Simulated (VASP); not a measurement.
Calculation: r2SCAN meta-GGA, VASP's PBE PAW potentials (set 64) (plane waves; VASP).

VASP ran on this input.

INCAR:
```
SYSTEM = InAs
LWAVE = .FALSE.
LMAXMIX = 4
LREAL = .FALSE.   ! projection in real space or not
SIGMA = 0.05
LCHARG = .FALSE.
NELM = 100   ! most electronic steps
ISMEAR = 0   ! Gaussian
METAGGA = R2SCAN
LASPH = .TRUE.
LMIXTAU = .TRUE.
ENCUT = 480   ! plane-wave cut-off (eV)
ISIF = 2   ! forces and stress, cell fixed
PREC = Accurate
EDIFF = 1E-7
ALGO = Normal
```

### KPOINTS
```
Automatic mesh
0
Gamma
8 8 8
0 0 0
```

**POSCAR**
```
InAs
1
    0.0000000000     3.0690754311     3.0690754311
    3.0690754311     0.0000000000     3.0690754311
    3.0690754311     3.0690754311     0.0000000000
In As
1 1
Direct
  0.0000000000   0.0000000000   0.0000000000
  0.2500000000   0.2500000000   0.2500000000
```

POTCAR, in this order: In_d As (PBE.64 set). Program: vasp_std.

Unless said otherwise, spin-orbit coupling is left out, though it shifts the bands of the heavy elements here.

Question: Predict the energy per atom (σ→0), band gap (on the k-mesh).

Answer: 
The energy per atom (σ→0) is -19.028 eV/atom and the band gap (on the k-mesh) comes out as none (metal, semimetal or under 0.01 eV).

OSZICAR:
```
...
DAV:  18    -0.380565358547E+02   -0.99079E-05   -0.53434E-05   957   0.697E-02    0.550E-03
DAV:  19    -0.380565353074E+02    0.54730E-06   -0.10882E-05   857   0.310E-02    0.104E-02
DAV:  20    -0.380565371313E+02   -0.18239E-05   -0.11149E-06   794   0.122E-02    0.543E-03
DAV:  21    -0.380565378223E+02   -0.69100E-06   -0.32360E-07   859   0.633E-03    0.258E-03
DAV:  22    -0.380565374450E+02    0.37735E-06   -0.73888E-07   854   0.163E-02    0.266E-03
DAV:  23    -0.380565376738E+02   -0.22886E-06   -0.13958E-07   718   0.443E-03    0.103E-03
DAV:  24    -0.380565377165E+02   -0.42649E-07   -0.93231E-09   407   0.102E-03
   1 F= -.38056538E+02 E0= -.38056450E+02  d E =-.175513E-03
```

The compound is InAs in the zinc blende structure. This cell was strained or had an atom moved on purpose.
